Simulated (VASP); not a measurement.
Given:

```
Li2VFO2
1.0
   -1.40961     2.05490     4.50189
    1.40961    -2.05490     4.50189
    1.40961     2.05490    -4.50189
Li V O F
2 1 2 1
Direct
  0.69175   0.69175   0.00000
  0.30825   0.30825   0.00000
  0.00000   0.00000   0.00000
  0.84733   0.34733   0.50000
  0.15267   0.65267   0.50000
  0.50000   0.00000   0.50000
```

Level of theory: PBEsol GGA, VASP's PBE PAW potentials (set 64) (plane waves; VASP). Run with 520 eV cut-off, 15×15×15 Γ-centred mesh, tetrahedra with Blöchl corrections, potentials Li_sv V_sv O F.

The cores are frozen, which limits the accuracy of field gradients. The run has a spin-polarised start. Other spin orders were not tried in this run.

Task: Give the principal components of the electric field gradient (V/Å²) and the asymmetry η at each nucleus. Order the components as |Vzz| ≥ |Vxx| ≥ |Vyy| (VASP's convention; many texts swap x and y), with η = (Vyy − Vxx)/Vzz.

Result: 
```json
[
 {"atom": "Li1", "Vxx": "0.5", "Vyy": "0.3", "Vzz": "-0.8", "η": "0.25"},
 {"atom": "Li2", "Vxx": "0.5", "Vyy": "0.3", "Vzz": "-0.8", "η": "0.25"},
 {"atom": "V3", "Vxx": "-46.7", "Vyy": "-21.1", "Vzz": "67.8", "η": "0.38"},
 {"atom": "O4", "Vxx": "10.8", "Vyy": "5.7", "Vzz": "-16.5", "η": "0.31"},
 {"atom": "O5", "Vxx": "10.8", "Vyy": "5.7", "Vzz": "-16.5", "η": "0.31"},
 {"atom": "F6", "Vxx": "-56.3", "Vyy": "-29.5", "Vzz": "85.8", "η": "0.31"}
]
```

The structure comes from a computed database's Li2VO2F entry (Immm); how it stands against other phases isn't given here. It was relaxed first, which changed the volume by -7 %.
